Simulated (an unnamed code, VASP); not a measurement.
# Te2W: VASP beside the unnamed code

One calculation is typed for both programs; each brings its own data sets. How far apart do they land? The cell is taken from a series of runs on this material, whose earlier steps may have relaxed, scaled, displaced or heated it; both programs get it as it stands.

Main program and level: unnamed code; plane waves, with VASP 6.6.1 beside it; LDA.

## (1) The structure

The cell holds 3 atoms: 1 W and 2 Te. Its edges and angles: a = 3.483 Å, b = 3.483 Å, c = 30.424 Å, α = 90.0°, β = 90.0°, γ = 120.0°. Vacuum lies along c.

## (2) the unnamed code: zone-centre phonons, LDA

The unnamed code runs on its PAW soft_1 files.

Second derivatives magnify differences that forces hide, and they need a tight electronic threshold.

input.yaml reads:

```yaml
crystal:
  lattice:
    - [3.4826735735, 0.0, 0.0]
    - [-1.7413367867, 3.0160837877, 0.0]
    - [0.0, 0.0, 30.424]
  atoms:
    - { symbol: W, position: [0.0, 0.0, 0.328687878] }
    - { symbol: Te, position: [0.3333333333, 0.6666666667, 0.3886020086] }
    - { symbol: Te, position: [0.6666666667, 0.3333333333, 0.2687737474] }
  periodic: [true, true, false]
kpoints:
  mp_grid: { grid: [15, 15, 1] }
hamiltonian:
  xc: lda
  pseudopotentials: { kind: paw, paw: { folder: soft_1 }, xc_functional: pbe }
scf:
  occupations: { method: methfessel_paxton, width: 0.2 }
output:
  eigenvalues: true
phonons:
  method: dfpt
```

Started as:

```bash
$ dft run input.yaml --threads 4 --pin off --max-ram 16384MiB --backend cpu --events-out ev --progress --plain --runs-dir out
```

Numbers of over 12 decimals in the logs are rounded to 6 here.

The log of the run:

```text
Warning: crystal.symmetry: narrowed to the stabiliser of the run's FFT grids — unitary ops 12 → 6. A phonons.method: dfpt run fills in the rows of the dynamical matrix that it does not solve by its symmetry operations, which is exact only for operations that map its FFT grids onto themselves: filled in by any other, the frequencies could depend on the order in which like atoms are typed, or, by more than the grids' own error, on where the crystal sits among the grids' points. Excluded: 6 operations. The run can therefore solve more perturbations, solve them on more k-points, or both, and cost more. [rest of the remark cut]
Engine: dft, aarch64-unknown-linux-gnu
Pseudopotentials: kind: paw
Pseudopotential: W, paw, valence charge 14, recommended cutoff 420 eV (normal), soft_1/W.paw
Pseudopotential: Te, paw, valence charge 16, recommended cutoff 420 eV (normal), soft_1/Te.paw
Functional definition: SPW92
  exchange = slater_x
  correlation = pw_c
Crystal: 3 atoms, lattice volume = 319.575 Å³
Basis set: ecut = 420 eV, 6215 PW (Γ), exchange–correlation on 48×48×432 points (8 copies of the dense FFT grid, shifted against one another)
Bands: 28, of which v1, the nominal top of the filled ones, is band 23 counted from 1 (22 counted from 0)
Symmetry: 12 space group operations
k-points: 64 of 225 (irreducible under 2 space group operations, time reversal used)
Non-local potential: W, projectors of the file, l = 0: 3, l = 1: 2, l = 2: 2, l = 3: 1
Non-local potential: Te, projectors of the file, l = 0: 2, l = 1: 2, l = 2: 2, l = 3: 1
PAW form: soft (Blöchl's): semilocal exchange-correlation on the pseudo side does not see the compensation charge
PAW frozen core: W, regenerated for the run's functional, and the local potential with it (the file was generated under x = pbe(κ = 0.804, μ = 0.219515), c = pbe(β = 0.066725))
PAW frozen core: Te, regenerated for the run's functional, and the local potential with it (the file was generated under x = pbe(κ = 0.804, μ = 0.219515), c = pbe(β = 0.066725))
PAW one-centre angular grid: W, 590 points (default); XC on 64 Gauss nodes
PAW one-centre angular grid: Te, 590 points (default); XC on 64 Gauss nodes
Initial density: superposition of atomic densities (neutral atoms: chi_scale 0, normalization atom)
Initial wavefunctions: pseudopotential atomic-orbital guess
Functional: x = slater, c = lda
SCF iter   1: F=—  HF=-23785.321721 eV  |F-HF|=—  |Δ(HF+E_count)|=         —  Δρ=1.45e-2  dr2=3.09e0  ethr=3.10e-3  ⟨swp⟩=15.4  Hψ=13914  notcnv=0
preconditioner: auto → LDOS  [metal: Δε(μ)=0.126 eV  Ē_g=7.722 eV  σ=0.200 eV  W_gap=0.48  n_scr=18 (ndim 8)  ℏωp=8.8 eV  f_vac=0.738  D(μ)=0.65/eV (n_scr^D=4)  β→1.0]
SCF iter   2: F=—  HF=-23786.034700 eV  |F-HF|=—  |Δ(HF+E_count)|=   7.13e-1  S|Δr|=    0.00e0  Δρ=2.16e-2  dr2=9.95e0  ethr=3.10e-3  ⟨swp⟩=5.4  Hψ=5643  notcnv=0  defer=3  recentre
SCF iter   3: F=—  HF=-23784.836956 eV  |F-HF|=—  |Δ(HF+E_count)|=    1.20e0  S|Δr|=    0.00e0  Δρ=4.93e-3  dr2=3.37e-1  ethr=3.10e-3  ⟨swp⟩=5.3  Hψ=5599  notcnv=0  defer=4
SCF iter   4: F=—  HF=-23784.785904 eV  |F-HF|=—  |Δ(HF+E_count)|=   5.11e-2  S|Δr|=    0.00e0  Δρ=6.16e-4  dr2=1.34e-3  ethr=7.33e-4  ⟨swp⟩=2.8  Hψ=3101  notcnv=0  defer=5
SCF iter   5: F=—  HF=-23784.785173 eV  |F-HF|=—  |Δ(HF+E_count)|=   7.31e-4  S|Δr|=    0.00e0  Δρ=1.62e-4  dr2=6.94e-5  ethr=2.92e-6  ⟨swp⟩=4.5  Hψ=4853  notcnv=0  defer=5
SCF iter   6: F=—  HF=-23784.785171 eV  |F-HF|=—  |Δ(HF+E_count)|=   2.06e-6  S|Δr|=    0.00e0  Δρ=3.63e-5  dr2=1.64e-6  ethr=1.51e-7  ⟨swp⟩=3.5  Hψ=4101  notcnv=0  defer=5
SCF iter   7: F=—  HF=-23784.785256 eV  |F-HF|=—  |Δ(HF+E_count)|=   8.50e-5  S|Δr|=    0.00e0  Δρ=1.12e-5  dr2=5.43e-7  ethr=3.56e-9  ⟨swp⟩=3.6  Hψ=4216  notcnv=0  defer=5
SCF iter   8: F=—  HF=-23784.785256 eV  |F-HF|=—  |Δ(HF+E_count)|=   2.79e-8  S|Δr|=    0.00e0  Δρ=2.67e-6  dr2=2.06e-8  ethr=1.18e-9  ⟨swp⟩=3.4  Hψ=4000  notcnv=0  defer=5
SCF iter   9: F=—  HF=-23784.785256 eV  |F-HF|=—  |Δ(HF+E_count)|=   1.88e-8  S|Δr|=    0.00e0  Δρ=5.20e-7  dr2=8.08e-10  ethr=4.49e-11  ⟨swp⟩=4.2  Hψ=4514  notcnv=0  defer=5
SCF iter  10: F=—  HF=-23784.785256 eV  |F-HF|=—  |Δ(HF+E_count)|=   5.97e-9  S|Δr|=    0.00e0  Δρ=1.25e-7  dr2=8.08e-11  ethr=1.76e-12  ⟨swp⟩=3.5  Hψ=3864  notcnv=0  defer=5
SCF iter  11: F=-23784.785256 eV  HF=-23784.785256 eV  |F-HF|=5.82e-11  |Δ(HF+E_count)|=   1.22e-9  S|Δr|=    0.00e0  Δρ=2.03e-8  dr2=9.27e-13  ethr=1.00e-12  ⟨swp⟩=17.0  Hψ=14324  notcnv=0
SCF 1 converged in 11 iterations: F = -23784.785256 eV  dr2 = 9.27e-13
  greatest PAW one-centre occupation: 0.999 electrons in one spin orbital (limit 2), on the W atom at site 0 (counted from 0), in its partial waves of l = 0
DFPT response loops at Γ: preconditioner auto → none (partly filled bands, converged f_vac=0.743); β = 0.50; Broyden in place of MSR1
SCF converged after 11 iterations
Stability not checked: this state was not tested for a lower state beside it, because cold or Methfessel-Paxton smearing, or corrected tetrahedra, fill the levels in a way that the test cannot read (fill_not_monotonic; see scf.lower_state_search)
Free energy (F): -23784.785256 eV
Harris-Foulkes:  -23784.785256 eV  (|F-HF|=5.82e-11)
Internal energy: -23784.787082 eV  (E = F + TS)
E sigma→0 (E₀):  -23784.785713 eV
Entropy (-TS):   0.001825 eV (0.608 meV/atom)
Fermi energy:    -4.230465 eV
Step filling:    the computed levels leave a gap of 0.0000 eV = 0.0 smearing widths at the electron count; against every level under it full and every level over it empty, smearing changes F+E_penalty+E_count by +0.467 meV and its σ→0 estimate by +0.011 meV
--- Per-component energies (eV) ---
  E_band       = -1417.831345
  E_kinetic    = 772.083419
  E_local      = -108617.974158  (includes V_loc(G=0)·N_el)
  E_nonlocal   = 125.140364
  E_hartree    = 53853.500014
  E_xc         = -510.041524
  E_vxc        = -437.006509  (∫ρ·V_xc dr)
  E_paw        = -17363.951297  (= ΣΔE_a)
  E_vpaw       = -967.074775  (= ΣTr[D̂ρ^β])
  E_aug_tail   = 0.000289  (compensation charges beyond the density's cutoff)
  E_ewald      = 47954.815278
  E_core_change = 1.640534  (= ΣΔE_core)
  E_smearing   = 0.001825  (= −TS)
  E_closure    = 0.000000  (closes the sum)
  Σ components = -23784.785256   (vs F -23784.785256, Δ=0.00e0)
--- Band table (eV; the first three rows and the last of 64) ---
  k-point 0: bands = [... 19 lower, -7.0786, -5.6428, -5.0332, -5.0332, -3.0676, -3.0676, -0.8915 (-0.8924°), -0.5356, ... 1 higher]
  k-point 1: bands = [... 19 lower, -6.7899, -5.6690, -5.1983, -5.1537, -3.3219, -2.9985, -0.9382 (-0.9383°), -0.7653, ... 1 higher]
  k-point 2: bands = [... 19 lower, -6.6364, -6.0143, -5.4635, -5.4054, -3.6717, -2.9025, -1.7367, -0.7727, ... 1 higher]
  k-point 63: bands = [... 19 lower, -8.0884, -7.8905, -6.9816, -4.5431, -4.1061, -2.8973, -2.7709, -0.8232, ... 1 higher]
  ° read free of the cell's end (the report's vacuum.weakly_bound_levels)
--- Phonons (Γ-DFPT): 6 representative perturbations + reference, on 64 of 225 k-points (Σ response iterations 24) ---
  ASR residual: 5.354e-5 → 0.000e0 eV/Å²; symmetrization residual: 3.020e-5 eV/Å²
  The last average, over the group as it would stand without the narrowing to the FFT grids, took up to 6.125e-6 eV/Å² of the zone centre's force constants
  ASR residual per site (eV/Å²): 5.35e-5 1.71e-5 6.55e-6
  Γ frequencies (cm⁻¹): 0.00 0.00 0.00 118.95 118.95 150.23 150.23 167.02 218.55
  non-analytic LO–TO correction: not included (Born effective charges unavailable; polar crystals: no LO–TO splitting at Γ)
```

Wall time 95 s (4 threads of Arm Neoverse V2, shared host); peak memory 1.9 GiB.

(Part 1 of 2 ends here.)

[Lines on the potential files, build, host, timing and source positions are cut from VASP's logs without a mark.]

[Logs are printed without paths, hosts, clocks, repeated set-up lines and the standing remarks that a program may print on its own settings, such as how far it seeks lower states.]

[Hosts, paths, dates, database ids (printed as entryN), source tags and the programs' standing remarks are cut or masked in the printed files.]

[VASP runs that did not converge can be left out without a line of their own.]
